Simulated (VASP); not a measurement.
# CsK3Na2Ga2As4 (a cell with a defect) in VASP: a series of runs

Runs on CsK3Na2Ga2As4 (a cell with a defect). Level: PBE. Tasks: single point.

Everything below comes from runs of VASP 6.6.1. Logs are shortened: lines on timing, memory, paths and dates and some standing lists are left out, and cuts for length are marked.

### Step 1. The crystal as given

The cell holds a defect, 12 atoms: a = 6.613 Å, b = 6.570 Å, c = 8.876 Å, α = 68.93°, β = 111.21°, γ = 89.94°.

The cell was built by a generator and needn't be a form met in nature.

### Step 2. Single point, PBE

Input file INCAR:

```
SYSTEM = CsK3Na2Ga2As4
PREC = Accurate
ENCUT = 520
EDIFF = 1E-6
ISMEAR = 0
SIGMA = 0.1
LREAL = .False.
LASPH = .True.
NELM = 100
ALGO = Fast
ISIF = 2
LWAVE = .False.
LCHARG = .False.
GGA = PE
NBANDS = 60
```

Input file KPOINTS:

```
Automatic mesh
0
Gamma
  3 3 2
  0 0 0
```

Input file POSCAR:

```
CsK3Na2Ga2As4
1.0
    0.0035230000      0.0405380000      6.6129360000
    6.5702460000     -0.0400630000      0.0036090000
    3.2393040000      7.5944900000     -3.2590010000
Ga Na As K Cs
2 2 4 3 1
Direct
    0.7588604564      0.4923683113      1.0062944406
    0.2488166137      0.4927527367      1.0017243587
    0.2507428761     -0.0045535629      1.0006852278
    0.7431311787      0.0068667250      0.9943052200
    0.5987228926      0.6027936361      0.1947215274
    0.4037776132      0.3980516735      0.8060114382
    0.9027343828      0.7872244661      0.8033976643
    0.0912994637      0.2035418359      0.1834123686
    0.8242457672      0.4112025208      0.6525903295
    0.1773585420      0.5861166799      0.3529262442
    0.6574189270      0.0836102406      0.3381720469
    0.3181998247      0.9279692097      0.6477190761
```

Potentials or basis: VASP PAW PBE potentials, release 64 (Ga_d, Na_pv, As, K_sv, Cs_sv).

Run with:

```console
cat potpaw_PBE.64/Ga_d/POTCAR potpaw_PBE.64/Na_pv/POTCAR potpaw_PBE.64/As/POTCAR potpaw_PBE.64/K_sv/POTCAR potpaw_PBE.64/Cs_sv/POTCAR > POTCAR
mpirun -np 1 vasp_std > vasp.out
```

OUTCAR:

```text
SYSTEM = CsK3Na2Ga2As4
   PREC = Accurate
   ENCUT = 520
   EDIFF = 1E-6
   ISMEAR = 0
   LREAL = .False.
   LASPH = .True.
   NELM = 100
   ISIF = 2
   GGA = PE

 ion  position               nearest neighbor table
   1  0.759  0.492  0.006-   8 2.50   5 2.57   7 2.58   6 2.61
   2  0.249  0.493  0.002-   8 2.51   6 2.55   7 2.59   5 2.62
   3  0.251  0.995  0.001-
   4  0.743  0.007  0.994-
   5  0.599  0.603  0.195-   1 2.57   2 2.62  11 3.15
   6  0.404  0.398  0.806-   2 2.55   1 2.61
   7  0.903  0.787  0.803-   1 2.58   2 2.59   9 3.17
   8  0.091  0.204  0.183-   1 2.50   2 2.51  10 3.32
   9  0.824  0.411  0.653-   7 3.17
  10  0.177  0.586  0.353-   8 3.32
  11  0.657  0.084  0.338-   5 3.15
  12  0.318  0.928  0.648-

  LATTYP: Found a triclinic cell.
 ALAT       =     8.9457363101
 B/A-ratio  =     0.7344693502
 C/A-ratio  =     0.7392416856
 COS(alpha) =     0.0010446197
 COS(beta)  =     0.3596711211
 COS(gamma) =     0.3777468335

  Lattice vectors:

 A1 = (   3.3309420000,  -7.6345530000,   3.2626100000)
 A2 = (   6.5702460000,  -0.0400630000,   0.0036090000)
 A3 = (   0.0035230000,   0.0405380000,   6.6129360000)

Analysis of symmetry for initial positions (statically):
=====================================================================
 Subroutine PRICEL returns:
 Original cell was already a primitive cell.

 Routine SETGRP: Setting up the symmetry group for a
 triclinic supercell.

 Subroutine GETGRP returns: Found  1 space group operations
 (whereof  1 operations were pure point group operations)
 out of a pool of  2 trial point group operations.

The static configuration has the point symmetry C_1 .

Analysis of symmetry for dynamics (positions and initial velocities):
=====================================================================
 Subroutine PRICEL returns:
 Original cell was already a primitive cell.

 Routine SETGRP: Setting up the symmetry group for a
 triclinic supercell.

 Subroutine GETGRP returns: Found  1 space group operations
 (whereof  1 operations were pure point group operations)
 out of a pool of  2 trial point group operations.

The dynamic configuration has the point symmetry C_1 .

 Subroutine INISYM returns: Found  1 space group operations
 (whereof  1 operations are pure point group operations),
 and found     1 'primitive' translations

----------------------------------------------------------------------------------------

                                     Primitive cell

  volume of cell :     331.6971

  direct lattice vectors                    reciprocal lattice vectors
     0.003523000  0.040538000  6.612936000     0.000310997  0.064589429  0.150822657
     6.570246000 -0.040063000  0.003609000     0.151807127 -0.064615545  0.000315226
     3.239304000  7.594490000 -3.259001000     0.000799164  0.130988780 -0.000803401

  length of vectors
     6.613061188  6.570369135  8.876398835     0.164071219  0.164986884  0.130993682

  position of ions in fractional coordinates (direct lattice)
     0.758860456  0.492368311  0.006294441
     0.248816614  0.492752737  0.001724359
     0.250742876  0.995446437  0.000685228
     0.743131179  0.006866725  0.994305220
     0.598722893  0.602793636  0.194721527
     0.403777613  0.398051673  0.806011438
     0.902734383  0.787224466  0.803397664
     0.091299464  0.203541836  0.183412369
     0.824245767  0.411202521  0.652590330
     0.177358542  0.586116680  0.352926244
     0.657418927  0.083610241  0.338172047
     0.318199825  0.927969210  0.647719076

  ion indices of the primitive-cell ions
   primitive index   ion index
                 1           1
                 2           2
                 3           3
                 4           4
                 5           5
                 6           6
                 7           7
                 8           8
                 9           9
                10          10
                11          11
                12          12

----------------------------------------------------------------------------------------

 KPOINTS: Automatic mesh

Automatic generation of k-mesh.
 Grid dimensions read from file:
 generate k-points for:    3    3    2

 Generating k-lattice:

  Cartesian coordinates                     Fractional coordinates (reciprocal lattice)
     0.000103666  0.021529810  0.050274219     0.333333333  0.000000000 -0.000000000
     0.050602376 -0.021538515  0.000105075     0.000000000  0.333333333 -0.000000000
     0.000399582  0.065494390 -0.000401700     0.000000000  0.000000000  0.500000000

  Length of vectors
     0.054690406  0.054995628  0.065496841

  Shift w.r.t. Gamma in fractional coordinates (k-lattice)
     0.000000000  0.000000000  0.000000000

 Subroutine IBZKPT returns following result:
 ===========================================

 Found     10 irreducible k-points:

 Following reciprocal coordinates:
            Coordinates               Weight
  0.000000  0.000000  0.000000      1.000000
  0.333333  0.000000  0.000000      2.000000
  0.000000  0.333333  0.000000      2.000000
  0.333333  0.333333  0.000000      2.000000
 -0.333333  0.333333  0.000000      2.000000
 -0.000000 -0.000000  0.500000      1.000000
  0.333333 -0.000000  0.500000      2.000000
  0.000000  0.333333  0.500000      2.000000
  0.333333  0.333333  0.500000      2.000000
 -0.333333  0.333333  0.500000      2.000000
   k-points           NKPTS =     10   k-points in BZ     NKDIM =     10   number of bands    NBANDS=     60
   number of dos      NEDOS =    301   number of ions     NIONS =     12
   total plane-waves  NPLWV = 175000
   dimension x,y,z NGX =    50 NGY =   50 NGZ =   70
   dimension x,y,z NGXF=   100 NGYF=  100 NGZF=  140
   ions per type =               2   2   4   3   1
   NGX,Y,Z   is equivalent  to a cutoff of  12.57, 12.65, 13.11 a.u.
   NGXF,Y,Z  is equivalent  to a cutoff of  25.14, 25.30, 26.22 a.u.
 SYSTEM =  CsK3Na2Ga2As4
   PREC   = accura    normal or accurate (medium, high low for compatibility)
   ISTART =      0    job   : 0-new  1-cont  2-samecut
   ICHARG =      2    charge: 1-file 2-atom 10-const
   ISPIN  =      1    spin polarized calculation?
   LNONCOLLINEAR =      F non collinear calculations
   LSORBIT =      F    spin-orbit coupling
   LASPH  =      T    aspherical Exc in radial PAW
   ENCUT  =  520.0 eV  38.22 Ry    6.18 a.u.  12.30 12.22 16.50*2*pi/ulx,y,z
   NELM   =    100;   NELMIN=  2; NELMDL= -5     # of ELM steps
   EDIFF  = 0.1E-05   stopping-criterion for ELM
   LREAL  =      F    real-space projection
   EDIFFG = 0.1E-04   stopping-criterion for IOM
   NSW    =      0    number of steps for IOM
   IBRION =     -1    ionic relax: 0-MD 1-quasi-New 2-CG
   NFREE  =      0    steps in history (QN), initial steepest desc. (CG)
   ISIF   =      2    stress and relaxation
   ISYM   =      2    0-nonsym 1-usesym 2-fastsym
   POTIM  = 0.5000    time-step for ionic-motion
   TEBEG  =    0.0;   TEEND  =   0.0 temperature during run
   PSTRESS=    0.0 pullay stress
   NELECT =      96.0000    total number of electrons
   NUPDOWN=      -1.0000    fix difference up-down
   EMIN   =  10.00;   EMAX   =-10.00  energy-range for DOS
   EFERMI =   0.00;   METHOD = LEGACY
   ISMEAR =     0;   SIGMA  =   0.10  broadening in eV -4-tet -1-fermi 0-gaus
   EFERMI_NEDOS =   21; number of points for ismear=-14 and -15
   IALGO  =     68    algorithm
   IMIX   =      4    mixing-type and parameters
     AMIX     =   0.40;   BMIX     =  1.00
     AMIX_MAG =   1.60;   BMIX_MAG =  1.00
  volume/ion in A,a.u.               =      27.64       186.53
  Fermi-wavevector in a.u.,A,eV,Ry     =   1.082891  2.046367 15.954906  1.172652
  Thomas-Fermi vector in A             =   2.218943
   LORBIT       =      0    0 simple, 1 ext, 2 COOP (PROOUT), +10 PAW based schemes
   GGA     = PE    functional components
   LHFCALC =     F    Hartree Fock is set to
   AEXX    =    0.0000 exact exchange contribution
   IVDW    =     0    specifies the selected vdW correction
   LEPSILON=     F    determine dielectric tensor
   LRPA    =     F    only Hartree local field effects (RPA)
 non-spin polarized calculation
 RMM-DIIS sequential band-by-band and
 Gauss-broadening in eV      SIGMA  =   0.10
  energy-cutoff  :      520.00
  volume of cell :      331.70
 maximum number of plane-waves:      8963
 NGX is ok and might be reduce to    50
   NGX = 25   NGY = 25   NGZ = 33

 number of electron      95.9999991 magnetization

 Free energy of the ion-electron system (eV)
  ---------------------------------------------------
  ext. energy  EPLUGINS =         0.00000000
  ---------------------------------------------------
  free energy    TOTEN  =       -36.77156320 eV

  energy without entropy =      -36.77156320  energy(sigma->0) =      -36.77156320

 E-fermi :   2.7059     XC(G=0):  -8.5215

 val. band max:        2.2526561594   @ k =   0.0000   0.0000   0.0000
 cond. band min:       3.1596198192   @ k =   0.0000   0.0000   0.0000
 fundamental gap:      0.9069636597
 Fermi energy:         2.7059232178

 k-point     1 :       0.0000    0.0000    0.0000
  band No.  band energies     occupation
      1     -28.6103      2.00000
      2     -28.5212      2.00000
      3     -28.4156      2.00000
      4     -21.4338      2.00000
      5     -21.4122      2.00000
      6     -21.4099      2.00000
[... 52 lines left out ...]
     59       6.5739      0.00000
     60       6.6777      0.00000

 k-point     2 :       0.3333    0.0000    0.0000
  band No.  band energies     occupation
      1     -28.6102      2.00000
      2     -28.5212      2.00000
      3     -28.4156      2.00000
      4     -21.4330      2.00000
      5     -21.4109      2.00000
      6     -21.3965      2.00000
[... 52 lines left out ...]
     59       6.8024      0.00000
     60       7.1915      0.00000

 k-point     3 :       0.0000    0.3333    0.0000
  band No.  band energies     occupation
      1     -28.6103      2.00000
      2     -28.5211      2.00000
      3     -28.4157      2.00000
      4     -21.4338      2.00000
      5     -21.4122      2.00000
      6     -21.4099      2.00000
[... 430 lines left out ...]
     59       6.6715      0.00000
     60       7.1176      0.00000

 k-point    10 :      -0.3333    0.3333    0.5000
  band No.  band energies     occupation
      1     -28.6102      2.00000
      2     -28.5211      2.00000
      3     -28.4158      2.00000
      4     -21.4330      2.00000
      5     -21.4109      2.00000
      6     -21.3965      2.00000
[... 52 lines left out ...]
     59       6.5589      0.00000
     60       6.8454      0.00000

------------------------ aborting loop because EDIFF is reached ----------------------------------------

  FORCE on cell =-STRESS in cart. coord.  units (eV):
  Direction    XX          YY          ZZ          XY          YZ          ZX
  --------------------------------------------------------------------------------------
  -------------------------------------------------------------------------------------
  Total        6.5568699      3.1510721      2.8123030     -0.7076933     -0.5684193     -0.1280751
  in kB       31.6712658     15.2204395     13.5841030     -3.4183294     -2.7456024     -0.6186335
  external PRESSURE =      20.1586028 kB  Pullay stress =       0.0000000 kB

 VOLUME and BASIS-vectors are now :
 -----------------------------------------------------------------------------
  energy-cutoff  :      520.00
  volume of cell :      331.70
      direct lattice vectors                 reciprocal lattice vectors
     0.003523000  0.040538000  6.612936000     0.000310997  0.064589429  0.150822657
     6.570246000 -0.040063000  0.003609000     0.151807127 -0.064615545  0.000315226
     3.239304000  7.594490000 -3.259001000     0.000799164  0.130988780 -0.000803401

 POSITION                                       TOTAL-FORCE (eV/Angst)
 -----------------------------------------------------------------------------------
      3.25804      0.05884      4.99956         0.192415     -0.406393     -0.237955
      3.24397      0.00344      1.64157         0.210715     -0.215401      0.135641
      6.54343     -0.02451      1.65951        -0.064898     -0.088221     -0.000498
      3.26859      7.58109      1.67386        -0.177039      0.026029      0.036223
      4.59337      1.47893      3.32689         0.253458      0.013624     -0.090238
      5.22764      6.12167      0.04480        -0.676774      0.417568      0.064957
      7.77789      6.10645      3.35429         0.314823      0.272103     -0.029953
      1.93177      1.38847      0.00675        -0.192280      0.198278     -0.010393
      4.81854      4.97303      3.32538        -0.127037     -0.010839      0.026630
      4.99479      2.66400      0.02479        -0.035618     -0.094809     -0.025541
      1.64710      2.59154      3.24567        -0.260782      0.133946      0.064695
      8.19627      4.89482     -0.00333         0.563016     -0.245885      0.066433
 -----------------------------------------------------------------------------------
    total drift:                                0.013734     -0.002971     -0.002602

  FREE ENERGIE OF THE ION-ELECTRON SYSTEM (eV)
  ---------------------------------------------------
  free  energy   TOTEN  =       -36.7715632004 eV

  energy  without entropy=      -36.7715632004  energy(sigma->0) =      -36.77156320
```

Run time: 13 min. Hardware: 1 thread of Intel Xeon 6975P-C (Granite Rapids), shared host; peak memory 0.57 GiB.

Results:

```
Free energy            : -36.7716 eV
Pressure               : 2.0 GPa
Largest force          : 0.798 eV/Å
Band gap on the k mesh : 0.91 eV, direct
```

Forces on the atoms (eV/Å):
```
Ga   0.192 -0.406 -0.238
Ga   0.211 -0.215  0.136
Na  -0.065 -0.088  0.000
Na  -0.177  0.026  0.036
As   0.253  0.014 -0.090
As  -0.677  0.418  0.065
As   0.315  0.272 -0.030
As  -0.192  0.198 -0.010
K   -0.127 -0.011  0.027
K   -0.036 -0.095 -0.026
K   -0.261  0.134  0.065
Cs   0.563 -0.246  0.066
```

Caveat: spin-orbit coupling is left out, which moves the levels of the heavy elements.

### Step 3. Single point, PBE

Input file INCAR:

```
SYSTEM = CsK3Na2Ga2As4
  PREC = Accurate
  ENCUT = 520
  EDIFF = 1E-7
  ISMEAR = 0
  SIGMA = 0.1
  LREAL = .FALSE.
  LASPH = .TRUE.
  NELM = 100
  ALGO = Fast
  ISIF = 2
  LWAVE = .FALSE.
  LCHARG = .FALSE.
  GGA = PE
  NBANDS = 60
```

Input file KPOINTS:

```
regular mesh
0
G
  3 3 2
  0 0 0
```

Input file POSCAR:

```
CsK3Na2Ga2As4
1.0
    0.0035230000      0.0405380000      6.6129360000
    6.5702460000     -0.0400630000      0.0036090000
    3.2393040000      7.5944900000     -3.2590010000
Ga Na As K Cs
2 2 4 3 1
Direct
    0.7598197200      0.4921672843      1.0090565826
    0.2495219442      0.4922153307      1.0031439244
    0.2529733267     -0.0087748551      1.0039609533
    0.7390587403      0.0048330653      0.9920152194
    0.5982459592      0.6021093958      0.1946348753
    0.4060919508      0.3975986010      0.8065336629
    0.9042504901      0.7848157399      0.8023642887
    0.0884628330      0.2046141851      0.1828040266
    0.8236695917      0.4117611751      0.6513856059
    0.1799806450      0.5855688477      0.3553462562
    0.6517748111      0.0848499228      0.3343353794
    0.3184122463      0.9304650866      0.6468058325
```

Potentials or basis: VASP PAW PBE potentials, release 64 (Ga_d, Na_pv, As, K_sv, Cs_sv).

Run with:

```console
cat potpaw_PBE.64/Ga_d/POTCAR potpaw_PBE.64/Na_pv/POTCAR potpaw_PBE.64/As/POTCAR potpaw_PBE.64/K_sv/POTCAR potpaw_PBE.64/Cs_sv/POTCAR > POTCAR
mpirun -np 1 vasp_std > vasp.out
```

Wall time 15 min (1 thread of Intel Xeon 6975P-C (Granite Rapids), shared host); peak memory 0.57 GiB.

The run converged. Its results:

| Item | Value |
| --- | --- |
| Free energy | -36.7488 eV |
| Pressure | 2.1 GPa |
| Largest force | 0.770 eV/Å |
| Band gap on the k mesh | 0.89 eV, direct |

Forces in eV/Å, atoms in the order of the input:
```
Ga   0.169 -0.603 -0.218
Ga   0.149 -0.334  0.135
Na  -0.015 -0.165 -0.054
Na  -0.136  0.044  0.117
As   0.307  0.096 -0.102
As  -0.615  0.463 -0.004
As   0.392  0.326 -0.093
As  -0.276  0.272  0.077
K   -0.153  0.023  0.040
K   -0.035 -0.101 -0.046
K   -0.278  0.190  0.097
Cs   0.492 -0.210  0.052
```

Stress tensor (GPa, compression positive):
```
 3.19 -0.37 -0.12
-0.37  1.55 -0.14
-0.12 -0.14  1.42
```

Levels at points of the mesh, in eV from the valence-band top:
```csv
k point,band 45,band 46,band 47,band 48,band 49,band 50,band 51,band 52
"(0.00, 0.00, 0.00)",-0.44,-0.42,-0.24,0.00,0.89,1.52,2.27,2.70
"(0.00, 0.00, 0.50)",-1.18,-0.44,-0.20,-0.02,1.54,2.22,2.40,2.50
```

Caveat: spin-orbit coupling is left out, which moves the levels of the heavy elements.
